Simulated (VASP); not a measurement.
```yaml
crystal:
  lattice:
    - [-1.48909, 1.48909, 1.48909]
    - [1.48909, -1.48909, 1.48909]
    - [1.48909, 1.48909, -1.48909]
  atoms:
    - { symbol: V, position: [0.00000, 0.00000, 0.00000] }
```

The numbers are results of r2SCAN meta-GGA, VASP's PBE PAW potentials (set 64) (plane waves; VASP), not measurements. Settings: 480 eV cut-off, 20×20×20 Γ-centred mesh, first-order Methfessel-Paxton smearing of 0.10 eV, potentials V_sv.

Each row applies one change to this cell, which was relaxed at other settings and keeps the small stress of the first row; at a fixed cut-off the stress holds a Pulay part, so it need not integrate to ΔE exactly. Stress is in GPa, positive when the cell is compressed.

```
change                                    ΔE (meV/atom)     σxx     σyy    σzz  largest shear component, with its sign (GPa)  largest force (eV/Å)
----------------------------------------  -------------  ------  ------  -----  --------------------------------------------  --------------------
none                                                0.0    1.27    1.27   1.27                                          0.00                 0.000
biaxial strain of +0.5 % in the xy plane           -0.3   -0.92   -0.92  -0.19                                          0.00                 0.000
biaxial strain of -0.5 % in the xy plane            2.2    3.57    3.57   2.81                                          0.00                 0.000
biaxial strain of +1.0 % in the xy plane            1.0   -3.01   -3.01  -1.61                                          0.00                 0.000
biaxial strain of -1.0 % in the xy plane            6.3    5.97    5.97   4.42                                          0.00                 0.000
biaxial strain of +1.5 % in the xy plane            [?]     [?]     [?]    [?]                                           [?]                   [?]
biaxial strain of -1.5 % in the xy plane           12.4    8.48    8.48   6.11                                          0.00                 0.000
biaxial strain of +2.0 % in the xy plane            8.9   -6.87   -6.87  -4.37                                          0.00                 0.000
biaxial strain of -2.0 % in the xy plane           20.5   11.09   11.09   7.89                                          0.00                 0.000
biaxial strain of +2.5 % in the xy plane           15.2   -8.66   -8.66  -5.70                                          0.00                 0.000
biaxial strain of -2.5 % in the xy plane            [?]     [?]     [?]    [?]                                           [?]                   [?]
biaxial strain of +3.0 % in the xy plane           23.1  -10.34  -10.34  -7.00                                          0.00                 0.000
biaxial strain of -3.0 % in the xy plane           43.0   16.59   16.59  11.74                                          0.00                 0.000
```

Question: Some entries are withheld; supply them.

Answer: 
- biaxial strain of +1.5 % in the xy plane, ΔE (meV/atom): 4.1
- biaxial strain of +1.5 % in the xy plane, σxx: -4.99
- biaxial strain of +1.5 % in the xy plane, σyy: -4.99
- biaxial strain of +1.5 % in the xy plane, σzz: -3.00
- biaxial strain of +1.5 % in the xy plane, largest shear component, with its sign (GPa): 0.00
- biaxial strain of +1.5 % in the xy plane, largest force (eV/Å): 0.000
- biaxial strain of -2.5 % in the xy plane, ΔE (meV/atom): 30.7
- biaxial strain of -2.5 % in the xy plane, σxx: 13.79
- biaxial strain of -2.5 % in the xy plane, σyy: 13.79
- biaxial strain of -2.5 % in the xy plane, σzz: 9.78
- biaxial strain of -2.5 % in the xy plane, largest shear component, with its sign (GPa): 0.00
- biaxial strain of -2.5 % in the xy plane, largest force (eV/Å): 0.000

Failed runs are left out, and for metals the shear rows, which the mesh's noise covers.

The compound is V in the bcc structure. The run is not spin-polarised, so no magnetic state was tried.
